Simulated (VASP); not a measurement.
A cell of Mg₂Sn (antifluorite) near equilibrium:

```yaml
crystal:
  lattice:
    - [0.00000, 3.40538, 3.40538]
    - [3.40538, 0.00000, 3.40538]
    - [3.40538, 3.40538, 0.00000]
  atoms:
    - { symbol: Mg, position: [0.25000, 0.25000, 0.25000] }
    - { symbol: Mg, position: [0.75000, 0.75000, 0.75000] }
    - { symbol: Sn, position: [0.00000, 0.00000, 0.00000] }
```

These are PBE GGA, VASP's PBE PAW potentials (set 64) (plane waves; VASP 6.6.1) values and carry that method's errors.

| run | ΔE (meV/atom) | σxx | σyy | σzz | largest shear component, with its sign (GPa) |
|---|---|---|---|---|---|
| as it is | 0.0 | 0.00 | 0.00 | 0.00 | 0.00 |
| after one change | 12.6 | 2.82 | 2.82 | 2.82 | 0.00 |
Stress is in GPa, positive when the cell is compressed.

Q: Name the change that produced these shifts.
(A) isotropic strain of -2.0 %
(B) isotropic strain of -4.0 %
(C) biaxial strain of +4.0 % in the yz plane

A: A, isotropic strain of -2.0 %

The compound is Mg2Sn in the antifluorite structure.
